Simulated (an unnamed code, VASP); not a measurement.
# C (Fd-3m): VASP beside the unnamed code

Aim: how closely do two programs agree when they are given the same cell, functional and k mesh? The cell is taken from a series of runs on this material, whose earlier steps may have relaxed, scaled, displaced or heated it; both programs get it as it stands.

Program: the unnamed code. Level of theory: plane waves, with VASP 6.6.1 beside it; HSE06. Results are calculated unless marked as measured.

### 1. Set-up

The structure is cubic, space group Fd-3m (No. 227). Conventional cell: a = 3.545 Å, b = 3.545 Å, c = 3.545 Å, α = 90.00°, β = 90.00°, γ = 90.00°. C has 4 C at 1.54 Å nearest.

### 2. VASP: single point, HSE06

With cell and atoms fixed, the geometry can't cause a difference; cores, projectors, grids and the points listed under the comparison can.

Lines of VASP's logs that name or quote its potential files are left out.

The run reads the wave functions of an earlier VASP run, which isn't shown here.

INCAR reads:

```
SYSTEM = C
PREC = Accurate
ENCUT = 520
EDIFF = 1E-06
NELM = 100
ISMEAR = 0
SIGMA = 0.01
LREAL = .FALSE.
ALGO = Normal
LHFCALC = .TRUE.
AEXX = 0.25
GGA = PE
HFSCREEN = 0.208
LASPH = .TRUE.
NBANDS = 24
PRECFOCK = Fast
LORBIT = 11
LWAVE = .FALSE.
LCHARG = .FALSE.
ISIF = 2
```

POSCAR reads:

```
C
1.0
    3.5453914400      0.0000000000      0.0000000000
    0.0000000000      3.5453914400      0.0000000000
    0.0000000000      0.0000000000      3.5453914400
C
8
Direct
    0.0000000000      0.0000000000      0.0000000000
    0.0000000000      0.5000000000      0.5000000000
    0.5000000000      0.0000000000      0.5000000000
    0.5000000000      0.5000000000      0.0000000000
    0.2500000000      0.2500000000      0.2500000000
    0.2500000000      0.7500000000      0.7500000000
    0.7500000000      0.2500000000      0.7500000000
    0.7500000000      0.7500000000      0.2500000000
```

KPOINTS reads:

```
Automatic mesh
0
Gamma
3 3 3
0 0 0
```

PAW data sets: C (PBE family, release 64).

Launch:

```console
$ export OMP_NUM_THREADS=3
$ mpirun -np 1 vasp_std
```

Numbers of over 12 decimals in the logs are rounded to 6 here.

Log:

```text
[banner, memory and clock lines left out]
running    1 mpi-ranks, on    1 nodes
 distrk:  each k-point on    1 cores,    1 groups
 distr:  one band on    1 cores,    1 groups
 Offloading initialized ...    1 GPUs detected
 POSCAR found type information on POSCAR C
 POSCAR found :  1 types and       8 ions
 LDA part: xc-table for (Slater+PW92), standard interpolation
 found WAVECAR, reading the header
 POSCAR, INCAR and KPOINTS ok, starting setup
 FFT: planning ... GRIDC
 FFT: planning ... GRID_SOFT
 FFT: planning ... GRID
 reading WAVECAR
 the WAVECAR file was read successfully
 initial charge from wavefunction
 entering main loop
       N       E                     dE             d eps       ncg     rms          rms(c)
DAV:   1    -0.841643578766E+02   -0.84164E+02   -0.10162E+00   192   0.690E+00    0.146E+00
DAV:   2    -0.841675566177E+02   -0.31987E-02   -0.17132E-02   216   0.817E-01    0.887E-01
DAV:   3    -0.841653079529E+02    0.22487E-02   -0.13305E-03   216   0.247E-01    0.484E-01
DAV:   4    -0.841646725969E+02    0.63536E-03   -0.47460E-04   224   0.149E-01    0.259E-01
DAV:   5    -0.841645010584E+02    0.17154E-03   -0.12451E-04   224   0.781E-02    0.138E-01
DAV:   6    -0.841644528375E+02    0.48221E-04   -0.30527E-05   240   0.396E-02    0.736E-02
DAV:   7    -0.841644391962E+02    0.13641E-04   -0.72473E-06   240   0.198E-02    0.399E-02
DAV:   8    -0.841644353876E+02    0.38086E-05   -0.16801E-06   168   0.100E-02    0.224E-02
DAV:   9    -0.841644343568E+02    0.10308E-05   -0.65052E-07   136   0.689E-03    0.120E-02
DAV:  10    -0.841644341353E+02    0.22150E-06   -0.14580E-07   112   0.323E-03
   1 F= -.84164434E+02 E0= -.84164434E+02  d E =-.123002E-22
```

From OUTCAR (step 2):

```text
ion  position               nearest neighbor table
   1  0.000  0.000  0.000-   5 1.54   6 1.54   7 1.54   8 1.54
   2  0.000  0.500  0.500-   5 1.54   6 1.54   7 1.54   8 1.54
   3  0.500  0.000  0.500-   5 1.54   6 1.54   7 1.54   8 1.54
   4  0.500  0.500  0.000-   5 1.54   6 1.54   7 1.54   8 1.54
   5  0.250  0.250  0.250-   1 1.54   2 1.54   3 1.54   4 1.54
   6  0.250  0.750  0.750-   1 1.54   2 1.54   3 1.54   4 1.54
   7  0.750  0.250  0.750-   1 1.54   2 1.54   3 1.54   4 1.54
   8  0.750  0.750  0.250-   1 1.54   2 1.54   3 1.54   4 1.54

  LATTYP: Found a simple cubic cell.
 ALAT       =     3.5453914400

 Subroutine GETGRP returns: Found 48 space group operations
 (whereof 24 operations were pure point group operations)

The static configuration has the point symmetry T_d .
 The point group associated with its full space group is O_h .

 Found      4 irreducible k-points:

   k-points           NKPTS =      4   k-points in BZ     NKDIM =     27   number of bands    NBANDS=     24

   dimension x,y,z NGX =    28 NGY =   28 NGZ =   28
   dimension x,y,z NGXF=    56 NGYF=   56 NGZF=   56

   ENCUT  =  520.0 eV  38.22 Ry    6.18 a.u.   6.59  6.59  6.59*2*pi/ulx,y,z

   NELECT =      32.0000    total number of electrons

 k-points in reciprocal lattice and weights: Automatic mesh
   0.00000000  0.00000000  0.00000000       0.037
   0.33333333  0.00000000  0.00000000       0.222
   0.33333333  0.33333333  0.00000000       0.444
   0.33333333  0.33333333  0.33333333       0.296

  exchange ACFDT corr.  =         0.00000000  see jH, gK, PRB 81, 115126

 average (electrostatic) potential at core
       1 -41.3731       2 -41.3731       3 -41.3731       4 -41.3731       5 -41.3734
       6 -41.3734       7 -41.3734       8 -41.3734

 E-fermi :   9.4291

 k-point     1 :       0.0000    0.0000    0.0000
  band No.  band energies     occupation
    ...
     12       2.3842      2.00000
     13       2.3842      2.00000
     14       9.3617      2.00000
     15       9.3617      2.00000
     16       9.3617      2.00000
     17      15.3272      0.00000
     18      15.3272      0.00000
     19      15.3272      0.00000
     20      15.3272      0.00000
     21      15.3272      0.00000
    ...

 k-point     2 :       0.3333    0.0000    0.0000
  band No.  band energies     occupation
    ...
     12       3.4871      2.00000
     13       3.4871      2.00000
     14       6.5523      2.00000
     15       6.5523      2.00000
     16       6.8785      2.00000
     17      14.7427      0.00000
     18      15.6501      0.00000
     19      18.4736      0.00000
     20      19.0892      0.00000
     21      19.0892      0.00000
    ...

 k-point     3 :       0.3333    0.3333    0.0000
  band No.  band energies     occupation
    ...
     12       4.0544      2.00000
     13       4.0544      2.00000
     14       4.0890      2.00000
     15       4.1696      2.00000
     16       7.8412      2.00000
     17      17.0560      0.00000
     18      18.6398      0.00000
     19      18.6398      0.00000
     20      18.6828      0.00000
     21      19.7235      0.00000
    ...

  Total        0.3155811      0.3155811      0.3155811      0.0000000      0.0000000     -0.0000000
  in kB       11.3456384     11.3456384     11.3456384      0.0000000      0.0000000     -0.0000000
  external PRESSURE =      11.3456384 kB  Pullay stress =       0.0000000 kB

  energy-cutoff  :      520.00
  volume of cell :       44.56
      direct lattice vectors                 reciprocal lattice vectors
     3.545391440  0.000000000  0.000000000     0.282056302  0.000000000  0.000000000
     0.000000000  3.545391440  0.000000000     0.000000000  0.282056302  0.000000000
     0.000000000  0.000000000  3.545391440     0.000000000  0.000000000  0.282056302

 POSITION                                       TOTAL-FORCE (eV/Angst)
 -----------------------------------------------------------------------------------
      0.00000      0.00000      0.00000        -0.000000     -0.000000     -0.000000
      0.00000      1.77270      1.77270         0.000000     -0.000000      0.000000
      1.77270      0.00000      1.77270         0.000000     -0.000000      0.000000
      1.77270      1.77270      0.00000        -0.000000      0.000000      0.000000
      0.88635      0.88635      0.88635         0.000000      0.000000     -0.000000
      0.88635      2.65904      2.65904         0.000000     -0.000000      0.000000
      2.65904      0.88635      2.65904         0.000000     -0.000000      0.000000
      2.65904      2.65904      0.88635        -0.000000      0.000000     -0.000000
 -----------------------------------------------------------------------------------
    total drift:                                0.000000      0.000001     -0.000000

  FREE ENERGIE OF THE ION-ELECTRON SYSTEM (eV)
  ---------------------------------------------------
  free  energy   TOTEN  =       -84.1644341353 eV

  energy  without entropy=      -84.1644341353  energy(sigma->0) =      -84.16443414

 total charge
# of ion       s       p       d       tot
------------------------------------------
    1        0.836   1.762   0.000   2.599
    2        0.836   1.762   0.000   2.599
    3        0.836   1.762   0.000   2.599
    4        0.836   1.762   0.000   2.599
    5        0.836   1.762   0.000   2.599
    6        0.836   1.762   0.000   2.599
    7        0.836   1.762   0.000   2.599
    8        0.836   1.762   0.000   2.599
--------------------------------------------------
tot          6.692  14.099   0.000  20.790

[... 1 further part left out ...]
```

The run ends at a pressure of 1.13 GPa.

(Continued in part 2 of 2.)

[Lines on the potential files, build, host, timing and source positions are cut from VASP's logs without a mark.]

[Logs are printed without paths, hosts, clocks, repeated set-up lines and the standing remarks that a program may print on its own settings, such as how far it seeks lower states.]

[Hosts, paths, dates, database ids (printed as entryN), source tags and the programs' standing remarks are cut or masked in the printed files.]

[VASP runs that did not converge can be left out without a line of their own.]
